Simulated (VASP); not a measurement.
Method: LDA (Ceperley-Alder, Perdew-Zunger), VASP's LDA PAW potentials (set 64) (plane waves; VASP).

VASP ran on this input.

### KPOINTS
```
Automatic
0
gamma
 9 9 6
```

### INCAR
```
SYSTEM = C
PREC = Accurate; ENCUT = 620; LREAL = F
LASPH = T
EDIFF = 1E-6; NELM = 100; ALGO = Normal
ISMEAR = 0; SIGMA = 0.05
IBRION = 2; NSW = 30; ISIF = 3
EDIFFG = -0.01
LWAVE = F; LCHARG = F
LATTICE_CONSTRAINTS = .FALSE. .FALSE. .TRUE.
```

### POSCAR
```
C
1.0
  2.5254517281   0.0000000000   0.0000000000
  0.0000000000   2.5004472555   0.0000000000
  0.0000000000   0.0000000000   3.5280443033
C
4
Cart
  0.0000000000   0.0000000000   0.0005075600
  1.2627258641   0.0000000000   0.8815035158
  1.2627258641   1.2502236278   1.7645297116
  0.0000000000   1.2502236278   2.6455256675
```

POTCAR, in this order: C (LDA.64 set). Program: vasp_std.

The resulting files:

File OUTCAR:
```
 ion  position               nearest neighbor table
   1  0.000  0.000  0.000-   4 1.53   4 1.53   2 1.54   2 1.54
   2  0.500  0.000  0.250-   3 1.53   3 1.53   1 1.54   1 1.54
   3  0.500  0.500  0.500-   2 1.53   2 1.53   4 1.54   4 1.54
   4  0.000  0.500  0.750-   1 1.53   1 1.53   3 1.54   3 1.54
  LATTYP: Found a simple orthorhombic cell.
 ALAT       =     2.5004472555
 B/A-ratio  =     1.0100000000
 C/A-ratio  =     1.4109652965
 Subroutine PRICEL returns following result:
  LATTYP: Found a body centered orthorhombic cell.
 ALAT       =     2.5004472555
 B/A-ratio  =     1.0100000000
 C/A-ratio  =     1.4109652965
 Subroutine GETGRP returns: Found  8 space group operations
The static configuration has the point symmetry C_2v.
 The point group associated with its full space group is D_2h.
The dynamic configuration has the point symmetry C_2v.
 Subroutine INISYM returns: Found  8 space group operations
 Subroutine IBZKPT returns following result:
 Found    100 irreducible k-points:

 Following reciprocal coordinates:
            Coordinates               Weight
  0.000000  0.000000  0.000000      1.000000
  0.111111  0.000000  0.000000      2.000000
  0.222222  0.000000  0.000000      2.000000
  0.333333  0.000000  0.000000      2.000000
  0.444444  0.000000  0.000000      2.000000
  0.000000  0.111111  0.000000      2.000000
  0.111111  0.111111  0.000000      4.000000
  0.222222  0.111111  0.000000      4.000000
  0.333333  0.111111  0.000000      4.000000
  0.444444  0.111111  0.000000      4.000000
  0.000000  0.222222  0.000000      2.000000
  0.111111  0.222222  0.000000      4.000000
  0.222222  0.222222  0.000000      4.000000
  0.333333  0.222222  0.000000      4.000000
  0.444444  0.222222  0.000000      4.000000
  0.000000  0.333333  0.000000      2.000000
...
```

OSZICAR:
```
       N       E                     dE             d eps       ncg     rms          rms(c)
DAV:   1     0.345826309354E+02    0.34583E+02   -0.99278E+03  2400   0.152E+03
DAV:   2    -0.396338337061E+02   -0.74216E+02   -0.68334E+02  3512   0.230E+02
DAV:   3    -0.421567552686E+02   -0.25229E+01   -0.25086E+01  3116   0.405E+01
DAV:   4    -0.421809661114E+02   -0.24211E-01   -0.24160E-01  2984   0.442E+00
DAV:   5    -0.421813772895E+02   -0.41118E-03   -0.41035E-03  3016   0.523E-01    0.819E+00
DAV:   6    -0.409349065304E+02    0.12465E+01   -0.87254E-01  2640   0.736E+00    0.476E+00
DAV:   7    -0.405005381280E+02    0.43437E+00   -0.98512E-01  2696   0.792E+00    0.104E+00
DAV:   8    -0.404998436875E+02    0.69444E-03   -0.17826E-02  2984   0.118E+00    0.442E-02
DAV:   9    -0.404998314049E+02    0.12283E-04   -0.23536E-04  2876   0.135E-01    0.242E-02
DAV:  10    -0.404998359757E+02   -0.45708E-05   -0.73079E-06  2992   0.244E-02    0.402E-03
DAV:  11    -0.404998355464E+02    0.42930E-06   -0.10019E-06  2020   0.855E-03
   1 F= -.40499836E+02 E0= -.40499836E+02  d E =-.404998E+02
```

### OUTCAR
```
------------------------ aborting loop because EDIFF is reached ----------------------------------------
  FORCE on cell =-STRESS in cart. coord.  units (eV):
  Direction    XX          YY          ZZ          XY          YZ          ZX
  --------------------------------------------------------------------------------------
  Total       -1.7356988     -0.1436692     -0.0006648      0.0000000      0.0000000      0.0000000
  in kB     -124.8228614    -10.3319802     -0.0478107      0.0000000      0.0000000      0.0000000
  external PRESSURE =     -45.0675508 kB  Pullay stress =       0.0000000 kB
  volume of cell :       22.28
      direct lattice vectors                 reciprocal lattice vectors
     2.525451728  0.000000000  0.000000000     0.395968764  0.000000000  0.000000000
     0.000000000  2.500447256  0.000000000     0.000000000  0.399928452  0.000000000
     0.000000000  0.000000000  3.528044303     0.000000000  0.000000000  0.283443153
 POSITION                                       TOTAL-FORCE (eV/Angst)
 -----------------------------------------------------------------------------------
      0.00000      0.00000      0.00051         0.000000     -0.000000     -0.000193
      1.26273      0.00000      0.88150        -0.000000      0.000000      0.000193
      1.26273      1.25022      1.76453         0.000000     -0.000000     -0.000193
      0.00000      1.25022      2.64553        -0.000000     -0.000000      0.000193
 -----------------------------------------------------------------------------------
    total drift:                                0.000000      0.000000     -0.000000
  FREE ENERGIE OF THE ION-ELECTRON SYSTEM (eV)
  ---------------------------------------------------
  free  energy   TOTEN  =       -40.4998355464 eV

  energy  without entropy=      -40.4998355464  energy(sigma->0) =      -40.49983555

 reached required accuracy - stopping structural energy minimisation
```
(Selected blocks of OUTCAR.)

OUTCAR:
```
 val. band max:       10.0603703457   @ k =   0.0000   0.0000   0.0000

 cond. band min:      14.0376586938   @ k =   0.0000   0.0000   0.3333


 Fermi energy:        10.3505680880

 k-point     1 :       0.0000    0.0000    0.0000
  band No.  band energies     occupation
      1     -11.5725      2.00000
      2      -2.7236      2.00000
      3      -2.6193      2.00000
      4       3.4096      2.00000
      5       3.6231      2.00000
      6       9.9366      2.00000
      7       9.9686      2.00000
      8      10.0604      2.00000
      9      14.4192      0.00000
     10      14.8272      0.00000
     11      15.4742      0.00000
     12      15.5194      0.00000

 k-point     2 :       0.1111    0.0000    0.0000
  band No.  band energies     occupation
      1     -11.3455      2.00000
      2      -2.6495      2.00000
      3      -2.4180      2.00000
      4       2.3728      2.00000
      5       3.8125      2.00000
      6       8.7856      2.00000
      7       9.1354      2.00000
      8       9.8213      2.00000
      9      15.0070      0.00000
     10      15.9525      0.00000
     11      15.9838      0.00000
     12      16.2204      0.00000

 k-point     3 :       0.2222    0.0000    0.0000
  band No.  band energies     occupation
      1     -10.6679      2.00000
      2      -2.7677      2.00000
      3      -1.8160      2.00000
      4       0.6835      2.00000
      5       4.3651      2.00000
      6       6.5909      2.00000
      7       7.2130      2.00000
      8       9.3569      2.00000
      9      15.5380      0.00000
     10      16.6662      0.00000
     11      17.7399      0.00000
     12      17.9319      0.00000

 k-point     4 :       0.3333    0.0000    0.0000
  band No.  band energies     occupation
      1      -9.5503      2.00000
      2      -4.1136      2.00000
      3      -0.8201      2.00000
      4       0.4660      2.00000
      5       4.3333      2.00000
      6       5.1116      2.00000
...
```

The compound is C in the diamond structure. This cell is bulk, without vacuum or surfaces, strained as in an epitaxial film: +1 % along the first axis and +0 % along the second, with the third free to relax. The band edges are the extremes on the k-mesh, and their k-points belong to the folded zone of this four-atom cell, not to that of primitive diamond.
